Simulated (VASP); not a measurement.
# In2SeS (an interface model) in VASP: single point with PBEsol

Aim: the single point of In2SeS (an interface model) with PBEsol.

Program: VASP 6.6.1. These are calculated values, not measurements. Logs are shortened: lines on timing, memory, paths and dates and some standing lists are left out, and cuts for length are marked.

## Step 1: The crystal as given

The cell holds a interface, 8 atoms: a = 3.892 Å, b = 3.892 Å, c = 28.760 Å, α = 90.00°, β = 90.00°, γ = 120.00°.

The cell was built by a generator and needn't be a form met in nature.

## Step 2: Single point, PBEsol

Contents of INCAR:

```
SYSTEM = In2SeS
PREC = Accurate ; ENCUT = 520
EDIFF = 1E-6 ; ISMEAR = 0
SIGMA = 0.04 ; LREAL = .FALSE.
LASPH = .TRUE. ; NELM = 100
ALGO = Fast ; ISIF = 2
LWAVE = .FALSE. ; LCHARG = .FALSE.
LDIPOL = .TRUE. ; IDIPOL = 3
DIPOL = 0.5 0.5 0.501 ; GGA = PS
NBANDS = 48
```

Contents of KPOINTS:

```
Automatic mesh
0
G
  12 12 1
  0 0 0
```

Contents of POSCAR:

```
In2SeS
1.0
    3.8924619657      0.0000000000      0.0000000000
   -1.9462309829      3.3709709455      0.0000000000
    0.0000000000      0.0000000000     28.7600000000
Se In S
2 4 2
Direct
    0.6666666667      0.3333333333      0.2678302487
    0.6666666667      0.3333333333      0.4563511750
    0.3333333333      0.6666666667      0.3142505151
    0.3333333333      0.6666666667      0.4100597258
    0.3333333333      0.6666666667      0.5925024624
    0.3333333333      0.6666666667      0.6887928195
    0.0000000000      0.0000000000      0.5524540917
    0.0000000000      0.0000000000      0.7288855263
```

Potentials or basis: VASP PAW PBE potentials, release 64 (Se, In_d, S).

The run is started by

```
cat potpaw_PBE.64/Se/POTCAR potpaw_PBE.64/In_d/POTCAR potpaw_PBE.64/S/POTCAR > POTCAR
mpirun -np 1 vasp_std > vasp.out
```

OUTCAR:

```text
SYSTEM = In2SeS
   PREC = Accurate
   ENCUT = 520
   EDIFF = 1E-6
   ISMEAR = 0
   LREAL = .FALSE.
   LASPH = .TRUE.
   NELM = 100
   ISIF = 2
   GGA = PS

 ion  position               nearest neighbor table
   1  0.667  0.333  0.268-   3 2.61   3 2.61   3 2.61
   2  0.667  0.333  0.456-   4 2.61   4 2.61   4 2.61
   3  0.333  0.667  0.314-   1 2.61   1 2.61   1 2.61   4 2.76
   4  0.333  0.667  0.410-   2 2.61   2 2.61   2 2.61   3 2.76
   5  0.333  0.667  0.593-   7 2.53   7 2.53   7 2.53   6 2.77
   6  0.333  0.667  0.689-   8 2.53   8 2.53   8 2.53   5 2.77
   7  0.000  0.000  0.552-   5 2.53   5 2.53   5 2.53
   8  0.000  0.000  0.729-   6 2.53   6 2.53   6 2.53

  LATTYP: Found a hexagonal cell.
 ALAT       =     3.8924619657
 C/A-ratio  =     7.3886399542

  Lattice vectors:

 A1 = (   3.8924619657,   0.0000000000,   0.0000000000)
 A2 = (  -1.9462309829,   3.3709709455,   0.0000000000)
 A3 = (   0.0000000000,   0.0000000000,  28.7600000000)

Analysis of symmetry for initial positions (statically):
=====================================================================
 Subroutine PRICEL returns:
 Original cell was already a primitive cell.

 Routine SETGRP: Setting up the symmetry group for a
 hexagonal supercell.

 Subroutine GETGRP returns: Found  6 space group operations
 (whereof  6 operations were pure point group operations)
 out of a pool of 24 trial point group operations.

The static configuration has the point symmetry C_3v.

Analysis of symmetry for dynamics (positions and initial velocities):
=====================================================================
 Subroutine PRICEL returns:
 Original cell was already a primitive cell.

 Routine SETGRP: Setting up the symmetry group for a
 hexagonal supercell.

 Subroutine GETGRP returns: Found  6 space group operations
 (whereof  6 operations were pure point group operations)
 out of a pool of 24 trial point group operations.

The dynamic configuration has the point symmetry C_3v.

 Subroutine INISYM returns: Found  6 space group operations
 (whereof  6 operations are pure point group operations),
 and found     1 'primitive' translations

----------------------------------------------------------------------------------------

                                     Primitive cell

  volume of cell :     377.3708

  direct lattice vectors                    reciprocal lattice vectors
     3.892461966  0.000000000  0.000000000     0.256906813  0.148325218  0.000000000
    -1.946230983  3.370970945  0.000000000     0.000000000  0.296650436  0.000000000
     0.000000000  0.000000000 28.760000000     0.000000000  0.000000000  0.034770515

  length of vectors
     3.892461966  3.892461966 28.760000000     0.296650436  0.296650436  0.034770515

  position of ions in fractional coordinates (direct lattice)
     0.666666667  0.333333333  0.267830249
     0.666666667  0.333333333  0.456351175
     0.333333333  0.666666667  0.314250515
     0.333333333  0.666666667  0.410059726
     0.333333333  0.666666667  0.592502462
     0.333333333  0.666666667  0.688792820
     0.000000000  0.000000000  0.552454092
     0.000000000  0.000000000  0.728885526

  ion indices of the primitive-cell ions
   primitive index   ion index
                 1           1
                 2           2
                 3           3
                 4           4
                 5           5
                 6           6
                 7           7
                 8           8

----------------------------------------------------------------------------------------

 KPOINTS: Automatic mesh

Automatic generation of k-mesh.
 Grid dimensions read from file:
 generate k-points for:   12   12    1

 Generating k-lattice:

  Cartesian coordinates                     Fractional coordinates (reciprocal lattice)
     0.021408901  0.012360435  0.000000000     0.083333333 -0.000000000  0.000000000
     0.000000000  0.024720870  0.000000000     0.000000000  0.083333333  0.000000000
     0.000000000  0.000000000  0.034770515     0.000000000  0.000000000  1.000000000

  Length of vectors
     0.024720870  0.024720870  0.034770515

  Shift w.r.t. Gamma in fractional coordinates (k-lattice)
     0.000000000  0.000000000  0.000000000

 Subroutine IBZKPT returns following result:
 ===========================================

 Found     19 irreducible k-points:

 Following reciprocal coordinates:
            Coordinates               Weight
  0.000000  0.000000  0.000000      1.000000
  0.083333  0.000000  0.000000      6.000000
  0.166667 -0.000000  0.000000      6.000000
  0.250000  0.000000  0.000000      6.000000
  0.333333  0.000000  0.000000      6.000000
  0.416667 -0.000000  0.000000      6.000000
[... 11 lines left out ...]
  0.333333  0.250000  0.000000     12.000000
  0.333333  0.333333  0.000000      2.000000
   k-points           NKPTS =     19   k-points in BZ     NKDIM =     19   number of bands    NBANDS=     48
   number of dos      NEDOS =    301   number of ions     NIONS =      8
   total plane-waves  NPLWV = 194400
   dimension x,y,z NGX =    30 NGY =   30 NGZ =  216
   dimension x,y,z NGXF=    60 NGYF=   60 NGZF=  432
   ions per type =               2   4   2
   NGX,Y,Z   is equivalent  to a cutoff of  12.81, 12.81, 12.49 a.u.
   NGXF,Y,Z  is equivalent  to a cutoff of  25.63, 25.63, 24.97 a.u.
 SYSTEM =  In2SeS
   PREC   = accura    normal or accurate (medium, high low for compatibility)
   ISTART =      0    job   : 0-new  1-cont  2-samecut
   ICHARG =      2    charge: 1-file 2-atom 10-const
   ISPIN  =      1    spin polarized calculation?
   LNONCOLLINEAR =      F non collinear calculations
   LSORBIT =      F    spin-orbit coupling
   LASPH  =      T    aspherical Exc in radial PAW
   ENCUT  =  520.0 eV  38.22 Ry    6.18 a.u.   7.24  7.24 53.47*2*pi/ulx,y,z
   NELM   =    100;   NELMIN=  2; NELMDL= -5     # of ELM steps
   EDIFF  = 0.1E-05   stopping-criterion for ELM
   LREAL  =      F    real-space projection
   EDIFFG = 0.1E-04   stopping-criterion for IOM
   NSW    =      0    number of steps for IOM
   IBRION =     -1    ionic relax: 0-MD 1-quasi-New 2-CG
   NFREE  =      0    steps in history (QN), initial steepest desc. (CG)
   ISIF   =      2    stress and relaxation
   ISYM   =      2    0-nonsym 1-usesym 2-fastsym
   POTIM  = 0.5000    time-step for ionic-motion
   TEBEG  =    0.0;   TEEND  =   0.0 temperature during run
   PSTRESS=    0.0 pullay stress
   NELECT =      76.0000    total number of electrons
   NUPDOWN=      -1.0000    fix difference up-down
   EMIN   =  10.00;   EMAX   =-10.00  energy-range for DOS
   EFERMI =   0.00;   METHOD = LEGACY
   ISMEAR =     0;   SIGMA  =   0.04  broadening in eV -4-tet -1-fermi 0-gaus
   EFERMI_NEDOS =   21; number of points for ismear=-14 and -15
   IALGO  =     68    algorithm
   IMIX   =      4    mixing-type and parameters
     AMIX     =   0.40;   BMIX     =  1.00
     AMIX_MAG =   1.60;   BMIX_MAG =  1.00
  volume/ion in A,a.u.               =      47.17       318.33
  Fermi-wavevector in a.u.,A,eV,Ry     =   0.959599  1.813380 12.528665  0.920831
  Thomas-Fermi vector in A             =   2.088810
   LORBIT       =      0    0 simple, 1 ext, 2 COOP (PROOUT), +10 PAW based schemes
   GGA     = PS    functional components
   LHFCALC =     F    Hartree Fock is set to
   AEXX    =    0.0000 exact exchange contribution
   IVDW    =     0    specifies the selected vdW correction
   LEPSILON=     F    determine dielectric tensor
   LRPA    =     F    only Hartree local field effects (RPA)
 non-spin polarized calculation
 RMM-DIIS sequential band-by-band and
 Gauss-broadening in eV      SIGMA  =   0.04
  energy-cutoff  :      520.00
  volume of cell :      377.37
 maximum number of plane-waves:     10186
 NGX is ok and might be reduce to    30
   NGX = 15   NGY = 15   NGZ =107

 dipolmoment           0.000000      0.000000     -0.000059 electrons x Angstroem

 number of electron      76.0000026 magnetization

 dipolmoment           0.000000      0.000000      0.004448 electrons x Angstroem

 Free energy of the ion-electron system (eV)
  ---------------------------------------------------
  ext. energy  EPLUGINS =         0.00000000
  ---------------------------------------------------
  free energy    TOTEN  =       -32.31091688 eV

  energy without entropy =      -32.31091688  energy(sigma->0) =      -32.31091688

 E-fermi :   0.0968     XC(G=0):  -5.6308

 val. band max:       -0.1396064187   @ k =   0.0833   0.0000   0.0000
 cond. band min:       1.0328202891   @ k =   0.0000   0.0000   0.0000
 fundamental gap:      1.1724267078
 Fermi energy:         0.0968223881

 k-point     1 :       0.0000    0.0000    0.0000
  band No.  band energies     occupation
      1     -14.5886      2.00000
      2     -14.3693      2.00000
      3     -14.3693      2.00000
      4     -14.3315      2.00000
      5     -14.2843      2.00000
      6     -14.2843      2.00000
[... 40 lines left out ...]
     47       5.2886      0.00000
     48       5.4191      0.00000

 k-point     2 :       0.0833    0.0000    0.0000
  band No.  band energies     occupation
      1     -14.5906      2.00000
      2     -14.3980      2.00000
      3     -14.3665      2.00000
      4     -14.3357      2.00000
      5     -14.3311      2.00000
      6     -14.2777      2.00000
[... 40 lines left out ...]
     47       5.3578      0.00000
     48       5.4766      0.00000

 k-point     3 :       0.1667   -0.0000    0.0000
  band No.  band energies     occupation
      1     -14.6052      2.00000
      2     -14.4541      2.00000
      3     -14.4277      2.00000
      4     -14.3606      2.00000
      5     -14.3408      2.00000
      6     -14.2604      2.00000
[... 805 lines left out ...]
     47       5.5281      0.00000
     48       6.0588      0.00000

 k-point    19 :       0.3333    0.3333    0.0000
  band No.  band energies     occupation
      1     -14.7553      2.00000
      2     -14.6617      2.00000
      3     -14.5141      2.00000
      4     -14.4795      2.00000
      5     -14.4085      2.00000
      6     -14.3855      2.00000
[... 40 lines left out ...]
     47       5.8648      0.00000
     48       6.4071      0.00000

------------------------ aborting loop because EDIFF is reached ----------------------------------------

 vacuum level on the upper side and lower side of the slab       (xc-potential included)        -0.168        -0.220

  FORCE on cell =-STRESS in cart. coord.  units (eV):
  Direction    XX          YY          ZZ          XY          YZ          ZX
  --------------------------------------------------------------------------------------
  -------------------------------------------------------------------------------------
  Total        1.5105695      1.5105695      1.0129138     -0.0000000      0.0000000      0.0000000
  in kB        6.4133217      6.4133217      4.3004590     -0.0000000      0.0000000      0.0000000
  external PRESSURE =       5.7090341 kB  Pullay stress =       0.0000000 kB

 VOLUME and BASIS-vectors are now :
 -----------------------------------------------------------------------------
  energy-cutoff  :      520.00
  volume of cell :      377.37
      direct lattice vectors                 reciprocal lattice vectors
     3.892461966  0.000000000  0.000000000     0.256906813  0.148325218  0.000000000
    -1.946230983  3.370970945  0.000000000     0.000000000  0.296650436  0.000000000
     0.000000000  0.000000000 28.760000000     0.000000000  0.000000000  0.034770515

 POSITION                                       TOTAL-FORCE (eV/Angst)
 -----------------------------------------------------------------------------------
      1.94623      1.12366      7.70280        -0.000000      0.000000     -0.065882
      1.94623      1.12366     13.12466        -0.000000      0.000000      0.019600
     -0.00000      2.24731      9.03784         0.000000      0.000000     -0.009647
     -0.00000      2.24731     11.79332        -0.000000      0.000000     -0.039631
     -0.00000      2.24731     17.04037         0.000000     -0.000000      0.032095
     -0.00000      2.24731     19.80968        -0.000000      0.000000      0.020850
      0.00000      0.00000     15.88858         0.000000      0.000000     -0.007237
      0.00000      0.00000     20.96275        -0.000000      0.000000      0.049853
 -----------------------------------------------------------------------------------
    total drift:                                0.000001      0.000000      0.000421

  FREE ENERGIE OF THE ION-ELECTRON SYSTEM (eV)
  ---------------------------------------------------
  free  energy   TOTEN  =       -32.3109168799 eV

  energy  without entropy=      -32.3109168799  energy(sigma->0) =      -32.31091688

 vacuum level on the upper side and lower side of the slab         5.552         5.503
```

Run time: 7.8 min. Hardware: 1 thread of Intel Xeon 6975P-C (Granite Rapids), shared host; peak memory 0.64 GiB.

What came out:

```
Free energy            : -32.3109 eV
Largest force          : 0.066 eV/Å
Band gap on the k mesh : 1.17 eV, indirect (least direct gap 1.24 eV)
```

Forces on the atoms (eV/Å):
```
Se   0.000  0.000 -0.066
Se   0.000  0.000  0.020
In   0.000  0.000 -0.010
In   0.000  0.000 -0.040
In   0.000  0.000  0.032
In   0.000  0.000  0.021
S    0.000  0.000 -0.007
S    0.000  0.000  0.050
```

Caveat: the PAW data sets were made with another functional, which shifts forces and pressure a little; spin-orbit coupling is left out, which moves the levels of the heavy elements.
